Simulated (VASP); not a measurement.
These are r2SCAN meta-GGA, VASP's PBE PAW potentials (set 64) (plane waves; VASP 6.6.1) values and carry that method's errors.

The input files of a VASP run:

POSCAR:
```
TiS2 monolayer
1
    3.4268375433     0.0000000000     0.0000000000
   -1.7134187716     2.9677287445     0.0000000000
    0.0000000000     0.0000000000    19.5787662421
S Ti
2 1
Direct
  0.6666670000   0.3333330000   0.4244030000
  0.3333330000   0.6666670000   0.5755970000
  0.0000000000   0.0000000000   0.5000000000
```

**INCAR**
```
SYSTEM = TiS2 monolayer
PREC = Normal
ENCUT = 400
EDIFF = 1E-5
NELM = 100
ALGO = Normal
LREAL = .FALSE.
LASPH = .TRUE.
ISMEAR = 1
SIGMA = 0.1
METAGGA = R2SCAN
LMIXTAU = .TRUE.
LMAXMIX = 4
LWAVE = .TRUE.
LCHARG = .FALSE.
NELMIN = 4
IBRION = 2
ISIF = 4
NSW = 50
EDIFFG = -0.03
```

KPOINTS:
```
Automatic mesh
0
Gamma
18 18 1
0 0 0
```

POTCAR, in this order: S Ti_sv (PBE.64 set). Program: vasp_std.

Output of the run:

**OSZICAR**
```
...
DAV:   1    -0.334115766397E+02   -0.65010E-01   -0.60333E+00  1184   0.244E+01    0.172E+00
DAV:   2    -0.334127448425E+02   -0.11682E-02   -0.50616E-01  1224   0.491E+00    0.950E-01
DAV:   3    -0.334174043347E+02   -0.46595E-02   -0.16211E-01  1584   0.328E+00    0.852E-01
DAV:   4    -0.334149798538E+02    0.24245E-02   -0.26706E-02  1576   0.133E+00    0.402E-01
DAV:   5    -0.334188339714E+02   -0.38541E-02   -0.85249E-03  1472   0.740E-01    0.835E-02
DAV:   6    -0.334143332917E+02    0.45007E-02   -0.34530E-03  1224   0.550E-01    0.506E-02
DAV:   7    -0.334162642448E+02   -0.19310E-02   -0.19274E-03  1184   0.430E-01    0.253E-02
DAV:   8    -0.334149937811E+02    0.12705E-02   -0.57184E-04  1184   0.276E-01    0.172E-02
DAV:   9    -0.334152718302E+02   -0.27805E-03   -0.40351E-04  1184   0.224E-01    0.136E-02
DAV:  10    -0.334155661070E+02   -0.29428E-03   -0.60537E-04  1184   0.258E-01    0.102E-02
DAV:  11    -0.334158857765E+02   -0.31967E-03   -0.16973E-04  1248   0.142E-01    0.739E-03
DAV:  12    -0.334159702644E+02   -0.84488E-04   -0.14585E-04  1184   0.128E-01    0.640E-03
DAV:  13    -0.334160527490E+02   -0.82485E-04   -0.67253E-05  1224   0.879E-02    0.263E-03
DAV:  14    -0.334160534152E+02   -0.66611E-06   -0.10150E-05   912   0.381E-02
   2 F= -.33416053E+02 E0= -.33416256E+02  d E =-.694801E-01
       N       E                     dE             d eps       ncg     rms          rms(c)
DAV:   1    -0.334180050571E+02   -0.19523E-02   -0.14084E-01  1184   0.375E+00    0.243E-01
DAV:   2    -0.334168984977E+02    0.11066E-02   -0.13385E-02  1208   0.790E-01    0.167E-01
DAV:   3    -0.334172502493E+02   -0.35175E-03   -0.33099E-03  1448   0.485E-01    0.117E-01
DAV:   4    -0.334175729510E+02   -0.32270E-03   -0.65538E-04  1456   0.217E-01    0.545E-02
DAV:   5    -0.334173322454E+02    0.24071E-03   -0.57684E-04  1184   0.215E-01    0.140E-02
DAV:   6    -0.334174844586E+02   -0.15221E-03   -0.26269E-04  1184   0.169E-01    0.703E-03
DAV:   7    -0.334174910549E+02   -0.65963E-05   -0.52562E-05  1200   0.829E-02
   3 F= -.33417491E+02 E0= -.33417504E+02  d E =-.709178E-01
       N       E                     dE             d eps       ncg     rms          rms(c)
DAV:   1    -0.334175535428E+02   -0.69084E-04   -0.33652E-03  1184   0.588E-01    0.366E-02
DAV:   2    -0.334176986970E+02   -0.14515E-03   -0.43915E-04  1288   0.171E-01    0.261E-02
DAV:   3    -0.334177116216E+02   -0.12925E-04   -0.96730E-05  1264   0.964E-02    0.171E-02
DAV:   4    -0.334176779494E+02    0.33672E-04   -0.21352E-05   912   0.510E-02    0.833E-03
DAV:   5    -0.334176311637E+02    0.46786E-04   -0.29647E-05  1160   0.565E-02    0.208E-03
DAV:   6    -0.334176691450E+02   -0.37981E-04   -0.17683E-05   888   0.440E-02    0.129E-03
DAV:   7    -0.334176952007E+02   -0.26056E-04   -0.11533E-05   888   0.388E-02    0.107E-03
DAV:   8    -0.334177324873E+02   -0.37287E-04   -0.15217E-05  1032   0.434E-02    0.972E-04
DAV:   9    -0.334177418419E+02   -0.93546E-05   -0.11949E-05  1008   0.426E-02
   4 F= -.33417742E+02 E0= -.33417755E+02  d E =-.711686E-01
       N       E                     dE             d eps       ncg     rms          rms(c)
DAV:   1    -0.334253647331E+02   -0.76322E-02   -0.44512E-01  1184   0.671E+00    0.601E-01
DAV:   2    -0.334219323561E+02    0.34324E-02   -0.54812E-02  1248   0.189E+00    0.398E-01
DAV:   3    -0.334214064810E+02    0.52588E-03   -0.13958E-02  1360   0.105E+00    0.169E-01
DAV:   4    -0.334202172774E+02    0.11892E-02   -0.30474E-03  1200   0.417E-01    0.107E-01
DAV:   5    -0.334210207351E+02   -0.80346E-03   -0.96378E-04  1208   0.271E-01    0.297E-02
DAV:   6    -0.334207723926E+02    0.24834E-03   -0.40033E-04  1248   0.186E-01    0.167E-02
DAV:   7    -0.334211048816E+02   -0.33249E-03   -0.30957E-04  1184   0.154E-01    0.110E-02
DAV:   8    -0.334211378165E+02   -0.32935E-04   -0.22646E-04  1184   0.154E-01    0.754E-03
DAV:   9    -0.334211768358E+02   -0.39019E-04   -0.19765E-04  1184   0.155E-01    0.473E-03
DAV:  10    -0.334213374293E+02   -0.16059E-03   -0.10030E-04  1184   0.105E-01    0.226E-03
DAV:  11    -0.334213893753E+02   -0.51946E-04   -0.23321E-05  1176   0.455E-02    0.183E-03
DAV:  12    -0.334213705460E+02    0.18829E-04   -0.10874E-05   880   0.456E-02    0.269E-03
DAV:  13    -0.334214066877E+02   -0.36142E-04   -0.56882E-06   784   0.335E-02    0.684E-04
DAV:  14    -0.334214101310E+02   -0.34433E-05   -0.13328E-06   664   0.159E-02
   5 F= -.33421410E+02 E0= -.33421423E+02  d E =-.366829E-02
       N       E                     dE             d eps       ncg     rms          rms(c)
DAV:   1    -0.334594115711E+02   -0.38005E-01   -0.35696E+00  1184   0.189E+01    0.177E+00
DAV:   2    -0.334413905656E+02    0.18021E-01   -0.46560E-01  1248   0.555E+00    0.116E+00
DAV:   3    -0.334286702436E+02    0.12720E-01   -0.10735E-01  1472   0.296E+00    0.471E-01
DAV:   4    -0.334252067328E+02    0.34635E-02   -0.21414E-02  1344   0.102E+00    0.315E-01
DAV:   5    -0.334241302169E+02    0.10765E-02   -0.44474E-03  1368   0.586E-01    0.760E-02
DAV:   6    -0.334240466778E+02    0.83539E-04   -0.32618E-03  1184   0.512E-01    0.431E-02
DAV:   7    -0.334243616087E+02   -0.31493E-03   -0.22085E-03  1184   0.401E-01    0.323E-02
DAV:   8    -0.334243754383E+02   -0.13830E-04   -0.11530E-03  1312   0.309E-01    0.177E-02
DAV:   9    -0.334248740405E+02   -0.49860E-03   -0.53945E-04  1184   0.258E-01    0.111E-02
DAV:  10    -0.334251325540E+02   -0.25851E-03   -0.33299E-04  1184   0.177E-01    0.770E-03
DAV:  11    -0.334254388676E+02   -0.30631E-03   -0.22881E-04  1296   0.135E-01    0.424E-03
DAV:  12    -0.334255138530E+02   -0.74985E-04   -0.37006E-05  1280   0.700E-02    0.517E-03
DAV:  13    -0.334255556862E+02   -0.41833E-04   -0.19222E-05  1096   0.485E-02    0.240E-03
DAV:  14    -0.334255603496E+02   -0.46635E-05   -0.10035E-05   864   0.397E-02
   6 F= -.33425560E+02 E0= -.33425573E+02  d E =-.781851E-02
       N       E                     dE             d eps       ncg     rms          rms(c)
DAV:   1    -0.334257401960E+02   -0.18451E-03   -0.15170E-02  1184   0.124E+00    0.110E-01
DAV:   2    -0.334253175873E+02    0.42261E-03   -0.22061E-03  1224   0.396E-01    0.733E-02
DAV:   3    -0.334255686743E+02   -0.25109E-03   -0.78233E-04  1184   0.263E-01    0.310E-02
DAV:   4    -0.334255396111E+02    0.29063E-04   -0.11211E-04  1184   0.889E-02    0.195E-02
DAV:   5    -0.334255691205E+02   -0.29509E-04   -0.29938E-05  1120   0.503E-02    0.580E-03
DAV:   6    -0.334255579420E+02    0.11178E-04   -0.14283E-05   888   0.376E-02    0.333E-03
DAV:   7    -0.334255868054E+02   -0.28863E-04   -0.13744E-05   888   0.406E-02    0.176E-03
DAV:   8    -0.334255924980E+02   -0.56926E-05   -0.15612E-05   888   0.486E-02
   7 F= -.33425592E+02 E0= -.33425606E+02  d E =-.785066E-02
       N       E                     dE             d eps       ncg     rms          rms(c)
DAV:   1    -0.334262546359E+02   -0.66783E-03   -0.43239E-02  1192   0.241E+00    0.171E-01
DAV:   2    -0.334257924830E+02    0.46215E-03   -0.56822E-03  1256   0.545E-01    0.131E-01
DAV:   3    -0.334253994772E+02    0.39301E-03   -0.16593E-03  1240   0.357E-01    0.700E-02
DAV:   4    -0.334256631587E+02   -0.26368E-03   -0.42432E-04  1208   0.192E-01    0.238E-02
DAV:   5    -0.334255426181E+02    0.12054E-03   -0.16728E-04  1512   0.109E-01    0.104E-02
DAV:   6    -0.334256322264E+02   -0.89608E-04   -0.23510E-05   968   0.542E-02    0.785E-03
DAV:   7    -0.334256546060E+02   -0.22380E-04   -0.12157E-05   896   0.409E-02    0.263E-03
DAV:   8    -0.334256858875E+02   -0.31281E-04   -0.93053E-06  1032   0.291E-02    0.289E-03
DAV:   9    -0.334257114163E+02   -0.25529E-04   -0.11128E-05   960   0.380E-02    0.310E-03
DAV:  10    -0.334257317630E+02   -0.20347E-04   -0.55319E-06   856   0.279E-02    0.140E-03
DAV:  11    -0.334257309844E+02    0.77854E-06   -0.46562E-06   776   0.263E-02
   8 F= -.33425731E+02 E0= -.33425745E+02  d E =-.138486E-03
```

### OUTCAR
```
------------------------ aborting loop because EDIFF is reached ----------------------------------------
  FORCE on cell =-STRESS in cart. coord.  units (eV):
  Direction    XX          YY          ZZ          XY          YZ          ZX
  --------------------------------------------------------------------------------------
  Total       -0.0678974     -0.0678975     -0.1109040     -0.0000000      0.0000000      0.0000000
  in kB       -0.5463374     -0.5463375     -0.8923901     -0.0000000      0.0000000      0.0000000
  external PRESSURE =      -0.6616884 kB  Pullay stress =       0.0000000 kB
  volume of cell :      199.11
      direct lattice vectors                 reciprocal lattice vectors
     3.426150692 -0.000000000 -0.000000000     0.291872743  0.168512789  0.000000000
    -1.713075346  2.967133853 -0.000000000     0.000000000  0.337025577  0.000000000
    -0.000000000 -0.000000000 19.586617471     0.000000000  0.000000000  0.051055268
 POSITION                                       TOTAL-FORCE (eV/Angst)
 -----------------------------------------------------------------------------------
      1.71308      0.98904      8.38964        -0.000000      0.000000      0.017323
     -0.00000      1.97809     11.19697         0.000000     -0.000000     -0.017323
     -0.00000     -0.00000      9.79331         0.000000      0.000000      0.000000
 -----------------------------------------------------------------------------------
    total drift:                               -0.000000      0.000000      0.000000
  FREE ENERGIE OF THE ION-ELECTRON SYSTEM (eV)
  ---------------------------------------------------
  free  energy   TOTEN  =       -33.4257309844 eV

  energy  without entropy=      -33.4257723746  energy(sigma->0) =      -33.42574478

 reached required accuracy - stopping structural energy minimisation
```
(Selected blocks of OUTCAR.)

### CONTCAR
```
TiS2 monolayer
   1.00000000000000
     3.4261506915002617   -0.0000000000046500   -0.0000000000000000
    -1.7130753457041681    2.9671338525336197   -0.0000000000000000
    -0.0000000000000000   -0.0000000000000000   19.5866174707129410
  S               Ti
     2     1
Direct
     0.6666669999999968    0.3333330000000032    0.4283354781172449
     0.3333330000000032    0.6666669999999968    0.5716645218827551
     0.0000000000000000    0.0000000000000000    0.5000000000000000
```

**OUTCAR**
```
 val. band max:       -2.8446744931   @ k =   0.0000   0.0000   0.0000

 cond. band min:      -2.4814850823   @ k =   0.5000  -0.0000   0.0000


 Fermi energy:        -2.7605370697

 k-point     1 :       0.0000    0.0000    0.0000
  band No.  band energies     occupation
      1     -62.9073      2.00000
      2     -38.0881      2.00000
      3     -38.0410      2.00000
      4     -38.0407      2.00000
      5     -16.9221      2.00000
      6     -15.6246      2.00000
      7      -7.4697      2.00000
      8      -5.7989      2.00000
      9      -5.7988      2.00000
     10      -4.2012      2.00000
     11      -2.8447      1.99980
     12      -2.8447      1.99978
     13      -2.1728     -0.00000
     14      -2.1727     -0.00000
     15      -1.3968     -0.00000
     16       1.0360      0.00000

 k-point     2 :       0.0556   -0.0000    0.0000
  band No.  band energies     occupation
      1     -62.9069      2.00000
      2     -38.0873      2.00000
      3     -38.0448      2.00000
      4     -38.0416      2.00000
      5     -16.8855      2.00000
      6     -15.6140      2.00000
      7      -7.4281      2.00000
      8      -5.9138      2.00000
      9      -5.7859      2.00000
     10      -4.1010      2.00000
     11      -3.1903      2.00000
     12      -3.0406      2.00055
     13      -2.0520     -0.00000
     14      -1.9806     -0.00000
     15      -1.3370     -0.00000
     16       0.8938      0.00000

 k-point     3 :       0.1111   -0.0000    0.0000
  band No.  band energies     occupation
      1     -62.9059      2.00000
      2     -38.0850      2.00000
      3     -38.0559      2.00000
      4     -38.0441      2.00000
      5     -16.7779      2.00000
      6     -15.5832      2.00000
      7      -7.3063      2.00000
      8      -6.1762      2.00000
      9      -5.7503      2.00000
     10      -3.9017      2.00000
     11      -3.8626      2.00000
     12      -3.3777      2.00000
     13      -1.9816     -0.00000
...
```

The cell is a sheet with vacuum, built from TiS2 (1T layered).
